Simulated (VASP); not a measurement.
Computed with PBEsol GGA, VASP's PBE PAW potentials (set 64) (plane waves; VASP).

Input for VASP

**INCAR**
```
NELM=100
ALGO=Normal
PREC=Accurate
ISMEAR=0   ! Gaussian
LCHARG=.False.
GGA=PS
EDIFF=1E-7   ! SCF stop (eV)
NBANDS=30
LWAVE=.False.
NEDOS=1001   ! DOS grid
CSHIFT=0.1
SIGMA=0.01   ! width (eV)
SYSTEM=Li2S
LOPTICS=.True.
LASPH=.True.   ! aspherical one-centre terms
LREAL=.False.   ! projection in real space or not
ENCUT=520   ! plane-wave cut-off (eV)
```

**POSCAR**
```
Li2S
2.827220
  0.0000000000   1.0000000251   1.0000000251
  1.0000000251   0.0000000000   1.0000000251
  1.0000000251   1.0000000251   0.0000000000
Li S
2 1
Cart
  0.5000000125   0.5000000125   0.5000000125
  1.5000000376   1.5000000376   1.5000000376
  0.0000000000   0.0000000000   0.0000000000
```

File KPOINTS:
```
Automatic mesh
0
Gamma
9 9 9
0 0 0
```

POTCAR, in this order: Li_sv S (PBE.64 set). Program: vasp_std.

The run wrote:

**OSZICAR**
```
       N       E                     dE             d eps       ncg     rms          rms(c)
DAV:   1     0.614368745174E+02    0.61437E+02   -0.43122E+03  2100   0.391E+02
DAV:   2    -0.605959734520E+01   -0.67496E+02   -0.63386E+02  2588   0.118E+02
DAV:   3    -0.124883970912E+02   -0.64288E+01   -0.62628E+01  3730   0.261E+01
DAV:   4    -0.126680951213E+02   -0.17970E+00   -0.17950E+00  2538   0.470E+00
DAV:   5    -0.126700598147E+02   -0.19647E-02   -0.19646E-02  2706   0.438E-01    0.361E+00
DAV:   6    -0.123961391393E+02    0.27392E+00   -0.20672E-01  2550   0.114E+00    0.260E+00
DAV:   7    -0.123725433014E+02    0.23596E-01   -0.65706E-02  2934   0.676E-01    0.153E+00
DAV:   8    -0.123757576790E+02   -0.32144E-02   -0.10624E-02  2606   0.310E-01    0.639E-01
DAV:   9    -0.123752274719E+02    0.53021E-03   -0.66297E-04  2562   0.780E-02    0.215E-01
DAV:  10    -0.123754677771E+02   -0.24031E-03   -0.16219E-04  2450   0.402E-02    0.107E-01
DAV:  11    -0.123754662641E+02    0.15129E-05   -0.91355E-06  2814   0.126E-02    0.132E-02
DAV:  12    -0.123754678989E+02   -0.16348E-05   -0.17627E-06  2494   0.487E-03    0.866E-03
DAV:  13    -0.123754678880E+02    0.10918E-07   -0.15376E-07  2702   0.165E-03
   1 F= -.12375468E+02 E0= -.12375468E+02  d E =-.899431E-20
 imaginary and real dielectric function
```

OUTCAR:
```
------------------------ aborting loop because EDIFF is reached ----------------------------------------
  FORCE on cell =-STRESS in cart. coord.  units (eV):
  Direction    XX          YY          ZZ          XY          YZ          ZX
  --------------------------------------------------------------------------------------
  Total        0.0007503      0.0007503      0.0007503     -0.0000000      0.0000000      0.0000000
  in kB        0.0265983      0.0265983      0.0265983     -0.0000000      0.0000000      0.0000000
  external PRESSURE =       0.0265983 kB  Pullay stress =       0.0000000 kB
  volume of cell :       45.20
      direct lattice vectors                 reciprocal lattice vectors
     0.000000000  2.827220071  2.827220071    -0.176852168  0.176852168  0.176852168
     2.827220071  0.000000000  2.827220071     0.176852168 -0.176852168  0.176852168
     2.827220071  2.827220071  0.000000000     0.176852168  0.176852168 -0.176852168
 POSITION                                       TOTAL-FORCE (eV/Angst)
 -----------------------------------------------------------------------------------
      1.41361      1.41361      1.41361         0.000000     -0.000000      0.000000
      4.24083      4.24083      4.24083        -0.000000      0.000000      0.000000
      0.00000      0.00000      0.00000        -0.000000     -0.000000     -0.000000
 -----------------------------------------------------------------------------------
    total drift:                                0.000000     -0.000000      0.000000
  FREE ENERGIE OF THE ION-ELECTRON SYSTEM (eV)
  ---------------------------------------------------
  free  energy   TOTEN  =       -12.3754678880 eV

  energy  without entropy=      -12.3754678880  energy(sigma->0) =      -12.37546789

 plasma frequency squared (from intraband transitions) (eV^2)
  --------------------------------------------------------------------------------------
       0.000      -0.000       0.000
      -0.000       0.000      -0.000
       0.000      -0.000       0.000

 plasma frequency squared (from interband transitions, int dw w eps(2)(w)) (eV^2)
  --------------------------------------------------------------------------------------
     267.930       0.000      -0.000       0.000       0.000      -0.000
      -0.000      -0.000     267.930       0.000      -0.000      -0.000
       0.000       0.000      -0.000       0.000     267.930       0.000
```
(Selected blocks of OUTCAR.)

The compound is Li2S in the antifluorite structure. It was relaxed first.
